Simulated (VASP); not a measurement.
These are revPBE GGA, VASP's PBE PAW potentials (set 64) (plane waves; VASP 6.6.1) values and carry that method's errors.

The input files of a VASP run:

### POSCAR
```
MgSe
1
    0.0000000000     2.7300000000     2.7300000000
    2.7300000000     0.0000000000     2.7300000000
    2.7300000000     2.7300000000     0.0000000000
Mg Se
1 1
Direct
  0.0000000000   0.0000000000   0.0000000000
  0.5000000000   0.5000000000   0.5000000000
```

### INCAR
```
! general
SYSTEM   =  MgSe
PREC     =  Accurate
ENCUT    =  520
LREAL    =  .False.
LASPH    =  .True.

! electronic loop
EDIFF    =  1E-6
NELM     =  100
ALGO     =  Normal
LMAXMIX  =  4

! smearing
ISMEAR   =  0
SIGMA    =  0.05

! functional
GGA      =  RE

! ions
IBRION   =  2
NSW      =  60
ISIF     =  3
EDIFFG   =  -0.01

! output
LWAVE    =  .False.
LCHARG   =  .False.
```

File KPOINTS:
```
Automatic mesh
0
Gamma
8 8 8
0 0 0
```

POTCAR, in this order: Mg Se (PBE.64 set). Program: vasp_std.

Energy and stress use the plane-wave basis of the starting cell.

Q: Estimate the energy per atom (σ→0), volume per atom, band gap (on the k-mesh).

A: 
```json
{
  "energy per atom (σ→0)": "-3.511 eV/atom",
  "band gap (on the k-mesh)": "1.82 eV",
  "volume_per_atom": "21.31 Å^3/atom"
}
```

### OSZICAR
```
...
   2 F= -.70216960E+01 E0= -.70216960E+01  d E =-.169430E-01
       N       E                     dE             d eps       ncg     rms          rms(c)
DAV:   1    -0.702385913600E+01   -0.21634E-02   -0.35184E-02   520   0.112E+00    0.224E-01
DAV:   2    -0.702238888384E+01    0.14703E-02   -0.34888E-03   480   0.309E-01    0.749E-02
DAV:   3    -0.702216934335E+01    0.21954E-03   -0.12052E-03   520   0.177E-01    0.460E-02
DAV:   4    -0.702216824581E+01    0.10975E-05   -0.11438E-05   464   0.273E-02    0.264E-02
DAV:   5    -0.702216838969E+01   -0.14388E-06   -0.34596E-06   520   0.148E-02
   3 F= -.70221684E+01 E0= -.70221684E+01  d E =-.174154E-01
```

The compound is MgSe in the rock salt structure. This run relaxes it. Symmetry was kept, so distortions that lower it aren't found.
